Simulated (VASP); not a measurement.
# Cd₂SeS, band offset of CdS and CdSe: which settings are enough?

Cd₂SeS, interface, 32 atoms in the cell. PBE, superlattice band alignment; PAW potentials Cd, S, Se (PBE set). VASP 6.6.1.

Wanted: valence offset, second less first within 0.04 eV.

Materials: CdS, CdSe; Interface: (1-100); Units of each material: 2.

The series start from Cutoff (eV): 350; k-point spacing (1/Å): 0.35; Units of each material: 2. Each series keeps the choices made before it, and each single choice may use up half of a tolerance. Times cover all steps of a run.

## Cutoff (eV)

| Cutoff (eV) | Valence offset, second less first (eV) | Time (s) |
|---|---|---|
| 220 | 0.532 | 949 |
| 280 | 0.525 | 1303 |
| 350 | 0.528 | 1918 |
| 420 (reference) | 0.528 | 2180 |

## k-point spacing (1/Å)

| k-point spacing (1/Å) | Valence offset, second less first (eV) | Time (s) |
|---|---|---|
| 0.7 | 0.543 | 822 |
| 0.35 | 0.532 | 949 |
| 0.25 (reference) | 0.529 | 1172 |

## Question

The rows run from the loosest to the tightest. For each series: choose the loosest value from which every tighter one stays within half of the tolerance.

## Answer

- Cutoff (eV): 220
- k-point spacing (1/Å): 0.7

## All choices together

| Input | Valence offset, second less first (eV) | Time (s) |
|---|---|---|
| unrelaxed layers (naive) | 0.214 | 830 |
| chosen settings | 0.543 | 822 |
| reference settings throughout | 0.527 | 2779 |

The tolerance is met.

## The input

INCAR.step1:
```
SYSTEM = Cd2SeS
PREC = Accurate ; ENCUT = 420
EDIFF = 1E-7 ; ISMEAR = 0
SIGMA = 0.05 ; ALGO = Normal
LREAL = .FALSE. ; LASPH = .TRUE.
NELM = 100 ; LWAVE = .FALSE.
LCHARG = .FALSE. ; IBRION = 2
NSW = 30 ; ISIF = 3
EDIFFG = -0.005 ; KPAR = 4
```

INCAR.step2:
```
SYSTEM = Cd2SeS
PREC = Accurate ; ENCUT = 220
EDIFF = 1E-6 ; ISMEAR = 0
SIGMA = 0.05 ; ALGO = Normal
LREAL = .FALSE. ; LASPH = .TRUE.
NELM = 100 ; LWAVE = .FALSE.
LCHARG = .FALSE. ; LVHAR = .TRUE.
KPAR = 4
```

INCAR.step3, as INCAR.step2 but for:
```
- ENCUT = 220
- LVHAR = .TRUE.
+ ENCUT = 420
+ IBRION = 2
+ NSW = 30
+ ISIF = 3
+ LATTICE_CONSTRAINTS = .FALSE. .FALSE. .TRUE.
+ EDIFFG = -0.01
```

INCAR.step5:
```
SYSTEM = Cd2SeS
PREC = Accurate ; ENCUT = 220
EDIFF = 1E-6 ; ISMEAR = 0
SIGMA = 0.05 ; ALGO = Normal
LREAL = .FALSE. ; LASPH = .TRUE.
NELM = 100 ; LWAVE = .FALSE.
LCHARG = .FALSE. ; LVHAR = .TRUE.
KPAR = 4 ; NCORE = 1
IBRION = 2 ; NSW = 50
ISIF = 2 ; EDIFFG = -0.04
POTIM = 0.3
```

KPOINTS.step1:
```
k-points
0
Gamma
  6 6 4
```

KPOINTS.step2:
```
Automatic mesh
0
Gamma
  2 4 2
  0 0 0
```

KPOINTS.step3:
```
k-points
0
Gamma
  4 6 4
```

KPOINTS.step5:
```
Automatic mesh
0
Gamma
  2 4 1
  0 0 0
```

POSCAR.step1:
```
CdS
1.0
    4.1500000000      0.0000000000      0.0000000000
   -2.0750000000      3.5940054300      0.0000000000
    0.0000000000      0.0000000000      6.7370000000
Cd S
2 2
Direct
    0.6666666700      0.3333333300      0.5000000000
    0.3333333300      0.6666666700      0.0000000000
    0.6666666700      0.3333333300      0.8750000000
    0.3333333300      0.6666666700      0.3750000000
```

POSCAR.step2:
```
CdS
1.0
    6.8319757105      0.0000000000      0.0000000000
    0.0000000000      4.1931868511      0.0000000000
    0.0000000000      0.0000000000      7.2628126806
Cd S
4 4
Direct
    0.4994404350      0.5000000050      0.1666666650
    0.9994404350      0.0000000000      0.3333333350
    0.4994404350      0.0000000050      0.6666666650
    0.9994404350      0.4999999950      0.8333333350
    0.8755595650      0.5000000050      0.1666666650
    0.3755595650      0.0000000000      0.3333333350
    0.8755595650      0.0000000050      0.6666666650
    0.3755595650      0.4999999950      0.8333333350
```

POSCAR.step3:
```
CdSe
1.0
    6.8319757105      0.0000000000      0.0000000000
    0.0000000000      4.1931868511      0.0000000000
    0.0000000000      0.0000000000      7.8477312460
Cd Se
4 4
Direct
    0.5000000000      0.5000000000      0.1666666600
    0.0000000000      0.0000000000      0.3333333400
    0.5000000000      0.0000000100      0.6666666600
    0.0000000000      0.4999999900      0.8333333400
    0.8750000000      0.5000000000      0.1666666600
    0.3750000000      0.0000000000      0.3333333400
    0.8750000000      0.0000000100      0.6666666600
    0.3750000000      0.4999999900      0.8333333400
```

POSCAR.step4:
```
CdSe
1.0
    6.8319757105      0.0000000000      0.0000000000
    0.0000000000      4.1931868511      0.0000000000
    0.0000000000      0.0000000000      7.9574404539
Cd Se
4 4
Direct
    0.4942302820      0.5000000000      0.1701686680
    0.9942302820      0.0000000000      0.3298313320
    0.4942302820      0.0000000100      0.6701686680
    0.9942302820      0.4999999900      0.8298313320
    0.8807697180      0.5000000000      0.1510758490
    0.3807697180      0.0000000000      0.3489241510
    0.8807697180      0.0000000100      0.6510758490
    0.3807697180      0.4999999900      0.8489241510
```

POSCAR.step5:
```
Cd2SeS
1.0
    6.8319757105      0.0000000000      0.0000000000
    0.0000000000      4.1931868511      0.0000000000
    0.0000000000      0.0000000000     30.4405062690
Cd S Se
16 8 8
Direct
    0.4994404350      0.5000000050      0.0397650670
    0.9994404350      0.0000000000      0.0795301350
    0.4994404350      0.0000000050      0.1590602690
    0.9994404350      0.4999999950      0.1988253370
    0.4994404350      0.5000000050      0.2783554710
    0.9994404350      0.0000000000      0.3181205390
    0.4994404350      0.0000000050      0.3976506720
    0.9994404350      0.4999999950      0.4374157410
    0.4942302820      0.5000000000      0.5216645300
    0.9942302820      0.0000000000      0.5634018830
    0.4942302820      0.0000000100      0.6523693280
    0.9942302820      0.4999999900      0.6941066810
    0.4942302820      0.5000000000      0.7830741270
    0.9942302820      0.0000000000      0.8248114790
    0.4942302820      0.0000000100      0.9137789250
    0.9942302820      0.4999999900      0.9555162770
    0.8755595650      0.5000000050      0.0397650670
    0.3755595650      0.0000000000      0.0795301350
    0.8755595650      0.0000000050      0.1590602690
    0.3755595650      0.4999999950      0.1988253370
    0.8755595650      0.5000000050      0.2783554710
    0.3755595650      0.0000000000      0.3181205390
    0.8755595650      0.0000000050      0.3976506720
    0.3755595650      0.4999999950      0.4374157410
    0.8807697180      0.5000000000      0.5166734840
    0.3807697180      0.0000000000      0.5683929290
    0.8807697180      0.0000000100      0.6473782820
    0.3807697180      0.4999999900      0.6990977270
    0.8807697180      0.5000000000      0.7780830800
    0.3807697180      0.0000000000      0.8298025250
    0.8807697180      0.0000000100      0.9087878790
    0.3807697180      0.4999999900      0.9605073230
```

Commands (each step's output is kept before the next begins):
```
cat potpaw_PBE.64/Cd/POTCAR potpaw_PBE.64/S/POTCAR > POTCAR
cp INCAR.step1 INCAR
cp KPOINTS.step1 KPOINTS
cp POSCAR.step1 POSCAR
mpirun -np 4 vasp_std > vasp.out
rm WAVECAR CHG
cp INCAR.step2 INCAR
cp KPOINTS.step2 KPOINTS
cp POSCAR.step2 POSCAR
mpirun -np 4 vasp_std > vasp.out
cat potpaw_PBE.64/Cd/POTCAR potpaw_PBE.64/Se/POTCAR > POTCAR
rm WAVECAR CHG
cp INCAR.step3 INCAR
cp KPOINTS.step3 KPOINTS
cp POSCAR.step3 POSCAR
mpirun -np 4 vasp_std > vasp.out
rm WAVECAR CHG
cp INCAR.step2 INCAR
cp KPOINTS.step2 KPOINTS
cp POSCAR.step4 POSCAR
mpirun -np 4 vasp_std > vasp.out
cat potpaw_PBE.64/Cd/POTCAR potpaw_PBE.64/S/POTCAR potpaw_PBE.64/Se/POTCAR > POTCAR
rm WAVECAR CHG
cp INCAR.step5 INCAR
cp KPOINTS.step5 KPOINTS
cp POSCAR.step5 POSCAR
mpirun -np 4 vasp_std > vasp.out
```

Limits: the second material is strained onto the first one's lattice, and spin-orbit coupling is left out.

The chosen input took VASP 6.6.1 822 s on 4 cores (AMD EPYC 9R45 (Zen 5)), a shared host.
